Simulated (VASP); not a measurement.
# CoCl2 (Fm-3m) in VASP: notebook, part 2 of 3

VASP 6.6.1.

**4. Single point, LDA+U, collinear spin, antiferromagnetic start**

File INCAR:

```
SYSTEM = CoCl2
ALGO = Fast
EDIFF = 1E-6
ENCUT = 520
GGA = CA
ISIF = 2
ISMEAR = 0
ISPIN = 2
LASPH = .True.
LCHARG = .False.
LDAU = .True.
LDAUJ = 0 0
LDAUL = 2 -1
LDAUPRINT = 1
LDAUTYPE = 2
LDAUU = 3 0
LMAXMIX = 4
LORBIT = 11
LREAL = .False.
LWAVE = .False.
MAGMOM = 2 -2 0 0 0 0
NELM = 120
PREC = Accurate
SIGMA = 0.05
```

File KPOINTS:

```
k-points
0
Gamma
  5 5 5
  0 0 0
```

File POSCAR:

```
CoCl2
1.0
    0.0000000000      3.0618623500      3.0618623500
    3.0618623500      0.0000000000      3.0618623500
    6.1237247000      6.1237247000      0.0000000000
Co Cl
2 4
Direct
    0.0000000000      0.0000000000      0.0000000000
    0.0000000000      0.0000000000      0.5000000000
    0.2500000000      0.2500000000      0.1250000000
    0.2500000000      0.2500000000      0.6250000000
    0.7500000000      0.7500000000      0.3750000000
    0.7500000000      0.7500000000      0.8750000000
```

Potentials or basis: VASP PAW LDA potentials, release 64 (Co, Cl).

The run is started by

```
cat potpaw_LDA.64/Co/POTCAR potpaw_LDA.64/Cl/POTCAR > POTCAR
mpirun -np 1 vasp_std > vasp.out
```

OUTCAR:

```text
SYSTEM = CoCl2
   EDIFF = 1E-6
   ENCUT = 520
   GGA = CA
   ISIF = 2
   ISMEAR = 0
   ISPIN = 2
   LASPH = .True.
   LORBIT = 11
   LREAL = .False.
   NELM = 120
   PREC = Accurate

 ion  position               nearest neighbor table
   1  0.000  0.000  0.000-   6 2.65   6 2.65   3 2.65   4 2.65   5 2.65   6 2.65   3 2.65   3 2.65

   2  0.000  0.000  0.500-   5 2.65   5 2.65   3 2.65   4 2.65   5 2.65   6 2.65   4 2.65   4 2.65

   3  0.250  0.250  0.125-   1 2.65   1 2.65   1 2.65   2 2.65
   4  0.250  0.250  0.625-   2 2.65   2 2.65   1 2.65   2 2.65
   5  0.750  0.750  0.375-   1 2.65   2 2.65   2 2.65   2 2.65
   6  0.750  0.750  0.875-   1 2.65   2 2.65   1 2.65   1 2.65

  LATTYP: Found a trigonal (rhomboedric) cell.
 ALAT       =     7.5000004201
 COS(alpha) =     0.8333333333

  Lattice vectors:

 A1 = (   6.1237247000,   3.0618623500,  -3.0618623500)
 A2 = (   3.0618623500,   3.0618623500,  -6.1237247000)
 A3 = (   3.0618623500,   6.1237247000,  -3.0618623500)

Analysis of symmetry for initial positions (statically):
=====================================================================
 Subroutine PRICEL returns following result:

  LATTYP: Found a face centered cubic cell.
 ALAT       =     6.1237247000
[... 12 lines left out ...]
 Subroutine GETGRP returns: Found 12 space group operations
 (whereof 12 operations were pure point group operations)
 out of a pool of 12 trial point group operations.

The static configuration has the point symmetry D_3d.

Analysis of symmetry for dynamics (positions and initial velocities):
=====================================================================
 Subroutine PRICEL returns following result:

  LATTYP: Found a face centered cubic cell.
 ALAT       =     6.1237247000
[... 12 lines left out ...]
 Subroutine GETGRP returns: Found 12 space group operations
 (whereof 12 operations were pure point group operations)
 out of a pool of 12 trial point group operations.

The dynamic configuration has the point symmetry D_3d.

[... 247 lines left out ...]
 spin component 1

 k-point     1 :       0.0000    0.0000    0.0000
  band No.  band energies     occupation
      1     -12.0576      1.00000
      2     -10.9176      1.00000
      3     -10.8497      1.00000
      4      -9.6383      1.00000
      5      -1.7172      1.00000
      6      -1.7172      1.00000
[... 559 lines left out ...]
     26       5.2591      0.00000
     27       7.7793      0.00000
 Fermi energy:         3.4898524024

 spin component 2

 k-point     1 :       0.0000    0.0000    0.0000
  band No.  band energies     occupation
      1     -12.0576      1.00000
      2     -10.9176      1.00000
      3     -10.8497      1.00000
      4      -9.6383      1.00000
      5      -1.7172      1.00000
      6      -1.7172      1.00000
[... 559 lines left out ...]
     26       5.2591      0.00000
     27       7.7905      0.00000

------------------------ aborting loop because EDIFF is reached ----------------------------------------

  FORCE on cell =-STRESS in cart. coord.  units (eV):
  Direction    XX          YY          ZZ          XY          YZ          ZX
  --------------------------------------------------------------------------------------
  -------------------------------------------------------------------------------------
  Total       -4.2273101     -4.2273101     -4.2273101      0.0142129     -0.0142129     -0.0142129
  in kB      -58.9871897    -58.9871897    -58.9871897      0.1983245     -0.1983245     -0.1983245
  external PRESSURE =     -58.9871897 kB  Pullay stress =       0.0000000 kB

 VOLUME and BASIS-vectors are now :
 -----------------------------------------------------------------------------
  energy-cutoff  :      520.00
  volume of cell :      114.82
      direct lattice vectors                 reciprocal lattice vectors
     0.000000000  3.061862350  3.061862350    -0.163299307  0.163299307  0.163299307
     3.061862350  0.000000000  3.061862350     0.163299307 -0.163299307  0.163299307
     6.123724700  6.123724700  0.000000000     0.081649654  0.081649654 -0.081649654

 POSITION                                       TOTAL-FORCE (eV/Angst)
 -----------------------------------------------------------------------------------
      0.00000      0.00000      0.00000         0.000000     -0.000000     -0.000000
      3.06186      3.06186      0.00000         0.000000     -0.000000     -0.000000
      1.53093      1.53093      1.53093         0.016636      0.016636     -0.016636
      4.59279      4.59279      1.53093         0.016636      0.016636     -0.016636
      4.59279      4.59279      4.59279        -0.016636     -0.016636      0.016636
      7.65466      7.65466      4.59279        -0.016636     -0.016636      0.016636
 -----------------------------------------------------------------------------------
    total drift:                                0.000000      0.000000      0.000000

  FREE ENERGIE OF THE ION-ELECTRON SYSTEM (eV)
  ---------------------------------------------------
  free  energy   TOTEN  =       -23.4006615582 eV

  energy  without entropy=      -23.4006615582  energy(sigma->0) =      -23.40066156

 total charge

# of ion       s       p       d       tot
------------------------------------------
    1        0.239   0.224   7.091   7.553
    2        0.239   0.224   7.091   7.553
    3        1.607   3.467   0.000   5.074
    4        1.607   3.467   0.000   5.074
    5        1.607   3.467   0.000   5.074
    6        1.607   3.467   0.000   5.074
--------------------------------------------------
tot          6.904  14.315  14.182  35.402

 magnetization (x)

# of ion       s       p       d       tot
------------------------------------------
    1        0.011   0.007   2.550   2.568
    2       -0.011  -0.007  -2.550  -2.568
    3        0.003   0.062   0.000   0.065
    4       -0.003  -0.062   0.000  -0.065
    5       -0.003  -0.062   0.000  -0.065
    6        0.003   0.062   0.000   0.065
--------------------------------------------------
tot          0.000   0.000   0.000   0.000
```

OSZICAR:

```text
N       E                     dE             d eps       ncg     rms          rms(c)
DAV:   1     0.423903863191E+03    0.42390E+03   -0.20307E+04  2052   0.168E+03
DAV:   2     0.443715220101E+02   -0.37953E+03   -0.36725E+03  2165   0.382E+02
DAV:   3    -0.189794890144E+02   -0.63351E+02   -0.58760E+02  2923   0.159E+02
DAV:   4    -0.231581707809E+02   -0.41787E+01   -0.41222E+01  2365   0.415E+01
DAV:   5    -0.233311457578E+02   -0.17297E+00   -0.17268E+00  2902   0.889E+00    0.197E+01
RMM:   6    -0.228997279090E+02    0.43142E+00   -0.38065E+01  2098   0.566E+01    0.242E+01
RMM:   7    -0.230791780592E+02   -0.17945E+00   -0.61255E+00  2070   0.272E+01    0.857E+00
RMM:   8    -0.233102908785E+02   -0.23111E+00   -0.14304E+00  2508   0.628E+00    0.446E+00
RMM:   9    -0.233810108858E+02   -0.70720E-01   -0.21745E-01  2502   0.291E+00    0.161E+00
RMM:  10    -0.233960050012E+02   -0.14994E-01   -0.55189E-02  2459   0.144E+00    0.476E-01
RMM:  11    -0.234004128778E+02   -0.44079E-02   -0.12477E-02  2832   0.640E-01    0.349E-01
RMM:  12    -0.234005158024E+02   -0.10292E-03   -0.25746E-03  2762   0.321E-01    0.152E-01
RMM:  13    -0.234006442844E+02   -0.12848E-03   -0.48207E-04  2685   0.130E-01    0.498E-02
RMM:  14    -0.234006565297E+02   -0.12245E-04   -0.13845E-04  2697   0.737E-02    0.168E-02
RMM:  15    -0.234006610037E+02   -0.44740E-05   -0.43699E-05  2747   0.304E-02    0.100E-02
RMM:  16    -0.234006615582E+02   -0.55452E-06   -0.52303E-06  1747   0.142E-02
   1 F= -.23400662E+02 E0= -.23400662E+02  d E =-.175272E-11  mag=    -0.0000
```

stdout:

```text
POSCAR found type information on POSCAR CoCl
 POSCAR found :  2 types and       6 ions
 scaLAPACK will be used
 LDA part: xc-table for (Slater(with rela. corr.)+CA(PZ))
 , standard interpolation
 POSCAR, INCAR and KPOINTS ok, starting setup
 FFT: planning ... GRIDC
 FFT: planning ... GRID_SOFT
 FFT: planning ... GRID
 WAVECAR not read
 entering main loop
```

Wall time 5.5 min (1 thread of AMD EPYC, shared host); peak memory 0.22 GiB.

Results:

```yaml
Free_energy: -23.4007 eV
Pressure: -5.9 GPa
Band_gap_on_the_k_mesh: 1.60 eV
Net_moment: 0.00 μB per cell
Site_moments: Co +2.57, -2.57; Cl +0.07, -0.07 μB
Valence_electrons_inside_the_program's_atomic_spheres: Co 7.55; Cl 5.07
```

Eigenvalues of the final occupation matrices:
| site | spin | trace | eigenvalues |
| --- | --- | --- | --- |
| site 1 d | 1 | 4.83 | 0.95 0.95 0.97 0.98 0.98 |
| site 1 d | 2 | 2.28 | 0.13 0.13 0.13 0.94 0.94 |
| site 2 d | 1 | 2.28 | 0.13 0.13 0.13 0.94 0.94 |
| site 2 d | 2 | 4.83 | 0.95 0.95 0.97 0.98 0.98 |

Caveat: an odd mesh through Γ misses points on the zone boundary, where band edges often lie. The state reached can hang on the start; a lower one may exist.

(Continued in part 3 of 3.)
